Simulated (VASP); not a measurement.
Wanted: the native input for a VASP 6.6.1 run.

```
Task                   : single point
Functional             : PBE
Potentials or basis    : VASP PAW PBE potentials, release 64 (Co, Ce, H)
Cutoff                 : 520 eV
k mesh                 : 5 × 5 × 2
Occupations            : fermi-dirac, width 0.0127 eV
Spin                   : collinear spin, twin_end start
Starting moments       : [-0.17, -0.17, 0.51, 0.51, 0.51, 0.51, -0.0, -0.0] μB
Dipole correction      : no
Further INCAR settings : ALGO = Normal; EDIFF = 1e-07; NBANDS = 48
```

The structure of Ce2CoH lies in POSCAR:

```
Ce2CoH
1.0
    1.9842744204      3.4368641123      0.0000000000
   -1.9842744204      3.4368641123      0.0000000000
    0.0000000000      0.0000000000     14.6229716023
Co Ce H
2 4 2
Direct
    0.0000000000      0.0000000000      0.0000000000
    0.0000000000      0.0000000000      0.5000000000
    0.3333333333      0.3333333333      0.0969459210
    0.6666666667      0.6666666667      0.5969459210
    0.3333333333      0.3333333333      0.4030540790
    0.6666666667      0.6666666667      0.9030540790
    0.3333333333      0.3333333333      0.2500000000
    0.6666666667      0.6666666667      0.7500000000
```

The cell was built by a generator and needn't be a form met in nature.

One way to write it, as run:

INCAR

```
PREC = Accurate ; ENCUT = 520
EDIFF = 1E-7 ; ISMEAR = -1
SIGMA = 0.0127 ; LREAL = F
LASPH = T ; NELM = 150
ALGO = Normal ; ISIF = 2
LWAVE = F ; LCHARG = T
ISPIN = 2 ; MAGMOM = -0.17 -0.17 0.51 0.51 0.51 0.51 0 0
LORBIT = 11 ; LMAXMIX = 6
GGA = PE ; LELF = T
LVHAR = T ; NBANDS = 48
```

KPOINTS

```
Automatic mesh
0
Gamma
  5 5 2
```

Potentials or basis: VASP PAW PBE potentials, release 64 (Co, Ce, H).

The run is started by

```console
$ cat potpaw_PBE.64/Co/POTCAR potpaw_PBE.64/Ce/POTCAR potpaw_PBE.64/H/POTCAR > POTCAR
$ mpirun -np 1 vasp_std > vasp.out
```

Results of the run:

* Pressure: -0.2 GPa
* Largest force: 0.013 eV/Å
* Band gap on the k mesh: none (metal or under the smearing width)
* Net moment: 2.08 μB per cell
* Site moments: Co -0.15; Ce +0.53; H -0.00 μB
* Valence electrons inside the program's atomic spheres: Co 8.39; Ce 9.72; H 0.55

Caveat: the k mesh is coarse (spacing up to 0.37 Å⁻¹), so the values aren't converged; the magnetic or orbital state may not be the lowest; spin-orbit coupling is left out, which moves the levels of the heavy elements; without U or exact exchange the f levels are misplaced, which can close gaps and shift moments and volumes.

Wall time 7.7 min on 1 thread of Intel(R) Xeon(R) Platinum 8488C (Sapphire Rapids) (shared host), peak memory 0.46 GiB.
